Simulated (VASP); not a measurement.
OSZICAR of a VASP run on CaF₂:

OSZICAR:
```
       N       E                     dE             d eps       ncg     rms          rms(c)
DAV:   1    -0.153697696132E+03   -0.15370E+03   -0.29238E-04  1566   0.825E-02    0.338E-03
DAV:   2    -0.153697770904E+03   -0.74772E-04   -0.94687E-06  1450   0.158E-02    0.174E-03
DAV:   3    -0.153697642083E+03    0.12882E-03   -0.58181E-06  1350   0.148E-02    0.111E-03
DAV:   4    -0.153697769663E+03   -0.12758E-03   -0.49141E-06  1360   0.140E-02    0.359E-04
DAV:   5    -0.153697640424E+03    0.12924E-03   -0.48585E-06  1340   0.138E-02    0.276E-04
DAV:   6    -0.153697702088E+03   -0.61664E-04   -0.36291E-06  1284   0.116E-02    0.255E-04
DAV:   7    -0.153697718143E+03   -0.16055E-04   -0.13612E-06  1060   0.712E-03    0.165E-04
DAV:   8    -0.153697674721E+03    0.43422E-04   -0.11336E-06  1028   0.676E-03    0.107E-04
DAV:   9    -0.153697692434E+03   -0.17712E-04   -0.51320E-07   956   0.430E-03    0.764E-05
DAV:  10    -0.153697690104E+03    0.23293E-05   -0.39945E-07   976   0.343E-03    0.669E-05
DAV:  11    -0.153697688690E+03    0.14146E-05   -0.61159E-07   972   0.467E-03    0.423E-05
DAV:  12    -0.153697700839E+03   -0.12149E-04   -0.60293E-07   980   0.432E-03    0.484E-05
DAV:  13    -0.153697690793E+03    0.10046E-04   -0.95359E-08   948   0.183E-03    0.263E-05
DAV:  14    -0.153697694354E+03   -0.35608E-05   -0.85221E-08   942   0.185E-03    0.194E-05
DAV:  15    -0.153697693196E+03    0.11579E-05   -0.79826E-08   936   0.160E-03    0.226E-05
DAV:  16    -0.153697697665E+03   -0.44696E-05   -0.76730E-08   930   0.172E-03    0.199E-05
DAV:  17    -0.153697696441E+03    0.12244E-05   -0.67879E-08   924   0.172E-03    0.192E-05
DAV:  18    -0.153697690926E+03    0.55147E-05   -0.16835E-07   924   0.243E-03    0.150E-05
DAV:  19    -0.153697693312E+03   -0.23856E-05   -0.12912E-07   936   0.185E-03    0.125E-05
DAV:  20    -0.153697694024E+03   -0.71224E-06   -0.21107E-08   942   0.841E-04
   1 F= -.15369769E+03 E0= -.15369769E+03  d E =-.941311E-22
```

Problem. Which electronic solver shows in the log?

Solution. It is blocked Davidson (ALGO = Normal, or the opening steps of other solvers). The INCAR had ALGO = Normal.

Problem. Can the final energy be trusted as converged?

Solution. Self-consistency was reached. It stopped with EDIFF = 1E-6, NELM = 100 (r2SCAN meta-GGA, plane waves, VASP's PBE PAW potentials (set 64)). This is a single-point run with the atoms held fixed, so the energy is converged for this geometry only. The slab is not relaxed: forces of up to 0.61 eV/Å remain.

The cell is a thin slab with vacuum, built from CaF2 (fluorite): (110) face.
